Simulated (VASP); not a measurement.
Output of a VASP run:

### OSZICAR
```
       N       E                     dE             d eps       ncg     rms          rms(c)
DAV:   1     0.806590803174E+02    0.80659E+02   -0.70539E+03 12432   0.135E+03
DAV:   2    -0.898338685132E+01   -0.89642E+02   -0.87861E+02 12778   0.356E+02
DAV:   3    -0.103580029676E+02   -0.13746E+01   -0.13407E+01 13038   0.518E+01
DAV:   4    -0.103669357795E+02   -0.89328E-02   -0.89292E-02 12550   0.435E+00
DAV:   5    -0.103670327593E+02   -0.96980E-04   -0.96980E-04 12904   0.457E-01    0.186E+01
DAV:   6    -0.901390576413E+01    0.13531E+01   -0.54549E+00 12468   0.351E+01    0.180E+00
DAV:   7    -0.899529982216E+01    0.18606E-01   -0.20354E-02 12522   0.208E+00    0.974E-01
DAV:   8    -0.898714109355E+01    0.81587E-02   -0.66040E-03 12510   0.141E+00    0.639E-02
DAV:   9    -0.898717768448E+01   -0.36591E-04   -0.75285E-05 12566   0.145E-01    0.318E-02
DAV:  10    -0.898718258294E+01   -0.48985E-05   -0.71724E-06 12494   0.331E-02    0.158E-03
DAV:  11    -0.898718307257E+01   -0.48963E-06   -0.14574E-07  7722   0.647E-03    0.895E-04
DAV:  12    -0.898718312658E+01   -0.54012E-07   -0.22898E-08  6250   0.272E-03
   1 F= -.89871831E+01 E0= -.89869529E+01  d E =-.690776E-03
```

OUTCAR:
```
------------------------ aborting loop because EDIFF is reached ----------------------------------------
  FORCE on cell =-STRESS in cart. coord.  units (eV):
  Direction    XX          YY          ZZ          XY          YZ          ZX
  --------------------------------------------------------------------------------------
  Total        0.1324651      0.1324651      0.1442295     -0.0044258     -0.0000000      0.0000000
  in kB       15.9130406     15.9130406     17.3262911     -0.5316770     -0.0000000      0.0000000
  external PRESSURE =      16.3841241 kB  Pullay stress =       0.0000000 kB
  volume of cell :       13.34
      direct lattice vectors                 reciprocal lattice vectors
    -1.505172225  1.505172225  1.493967469     0.002510236  0.334698136  0.334679309
     1.505172225 -1.505172225  1.493967469     0.334698136  0.002510236  0.334679309
     1.482762713  1.482762713 -1.493967469     0.337208372  0.337208372  0.000000000
 POSITION                                       TOTAL-FORCE (eV/Angst)
 -----------------------------------------------------------------------------------
      0.00000      0.00000      0.00000        -0.000000     -0.000000      0.000000
 -----------------------------------------------------------------------------------
    total drift:                                0.000000     -0.000000      0.000000
  FREE ENERGIE OF THE ION-ELECTRON SYSTEM (eV)
  ---------------------------------------------------
  free  energy   TOTEN  =        -8.9871831266 eV

  energy  without entropy=       -8.9864923507  energy(sigma->0) =       -8.98695287
```
(Selected blocks of OUTCAR.)

**POSCAR**
```
V
1
   -1.5051722246     1.5051722246     1.4939674686
    1.5051722246    -1.5051722246     1.4939674686
    1.4827627126     1.4827627126    -1.4939674686
V
1
Direct
  0.0000000000   0.0000000000   0.0000000000
```

Question: Reconstruct the remaining input files.

Answer: One answer among several that fit: the input of the run itself, PBE GGA, plane waves, VASP's PBE PAW potentials (set 64).

KPOINTS:
```
Automatic mesh
0
Gamma
16 16 16
0 0 0
```

INCAR:
```
# general
SYSTEM =V
PREC   =Accurate
ENCUT  =480   # plane-wave cut-off (eV)
LREAL  =F   # projection in real space or not
LASPH  =T   # aspherical one-centre terms

# electronic loop
EDIFF  =1E-7   # SCF stop (eV)
NELM   =100   # most electronic steps
ALGO   =Normal
LMAXMIX=4

# smearing
ISMEAR =1   # Methfessel-Paxton
SIGMA  =0.1   # width (eV)

# functional
GGA    =PE

# ions
ISIF   =2   # forces and stress, cell fixed

# output
LWAVE  =F
LCHARG =F
```

POTCAR, in this order: V_sv (PBE.64 set). Program: vasp_std.

The compound is V in the bcc structure. This cell was strained or had an atom moved on purpose. The run is not spin-polarised, so no magnetic state was tried.
